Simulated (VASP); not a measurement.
VASP runs on Ni3Ge (space group P1) share one base input (LDA (Ceperley-Alder, Perdew-Zunger), plane waves, VASP's LDA PAW potentials (set 64)) and change the settings named in each case.

**INCAR**
```
! general
SYSTEM  = Ni3Ge
PREC    = Accurate
ENCUT   = 300
LREAL   = F
LASPH   = T

! electronic loop
EDIFF   = 1E-6
NELM    = 100
ALGO    = Normal
LMAXMIX = 4

! smearing
ISMEAR  = 0
SIGMA   = 0.1

! ions
ISIF    = 2

! output
LWAVE   = F
LCHARG  = F
```

File KPOINTS:
```
Automatic mesh
0
Gamma
6 6 6
0 0 0
```

File POSCAR:
```
Ni3Ge
1
    3.5303300000     0.0000000000     0.0000000000
    0.0000000000     3.5303300000     0.0000000000
    0.0000000000     0.0000000000     3.5303300000
Ni Ge
3 1
Direct
  0.4959050000   0.0085430000   0.5047990000
  0.0019730000   0.4981600000   0.4916630000
  0.5000170000   0.5001040000  -0.0018720000
  0.0021050000  -0.0068060000   0.0054110000
```

POTCAR, in this order: Ni Ge_d (LDA.64 set). Program: vasp_std.

| change | E(σ→0) (eV/atom) | pressure (GPa) | largest force (eV/Å) | −TS (eV) |
|---|---|---|---|---|
| base run | -6.5943 | -7.90 | 0.359 | -0.0089 |
| GGA = PS, POTCAR Ni Ge_d (PBE.64 set) | -6.1871 | (withheld) | (withheld) | -0.0089 |
| GGA_COMPAT = .FALSE., LNONCOLLINEAR = .TRUE., LSORBIT = .TRUE., MAGMOM = 0.0 0.0 0.0 0.0 0.0 0.0 0.0 0.0 0.0 0.0 0.0 0.0, program vasp_ncl | -6.6029 | (withheld) | (withheld) | (withheld) |
| KPOINTS 3×3×3 Γ-centred mesh | -6.5601 | -6.69 | 0.346 | -0.0141 |

Q: Complete the blanks.

A: 
- GGA_COMPAT = .FALSE., LNONCOLLINEAR = .TRUE., LSORBIT = .TRUE., MAGMOM = 0.0 0.0 0.0 0.0 0.0 0.0 0.0 0.0 0.0 0.0 0.0 0.0, program vasp_ncl, pressure (GPa): -7.87
- GGA_COMPAT = .FALSE., LNONCOLLINEAR = .TRUE., LSORBIT = .TRUE., MAGMOM = 0.0 0.0 0.0 0.0 0.0 0.0 0.0 0.0 0.0 0.0 0.0 0.0, program vasp_ncl, largest force (eV/Å): 0.358
- GGA_COMPAT = .FALSE., LNONCOLLINEAR = .TRUE., LSORBIT = .TRUE., MAGMOM = 0.0 0.0 0.0 0.0 0.0 0.0 0.0 0.0 0.0 0.0 0.0 0.0, program vasp_ncl, −TS (eV): -0.0091
- GGA = PS, POTCAR Ni Ge_d (PBE.64 set), pressure (GPa): -1.35
- GGA = PS, POTCAR Ni Ge_d (PBE.64 set), largest force (eV/Å): 0.391

Energies of different potentials or functionals have different zeros.  At 300 eV the pressure can carry a Pulay error.

Left out are runs that ran out of time, are held back, or changed the cell or the kind of run, fixed moments of cells without a moment, rows past the twelfth, gaps on odd meshes, pressures of charged cells and columns that move by less than the noise.

The structure comes from a computed database's Ni3Ge entry; how it stands against other phases isn't given here. The cell was not relaxed at this level, its atoms were moved at random.
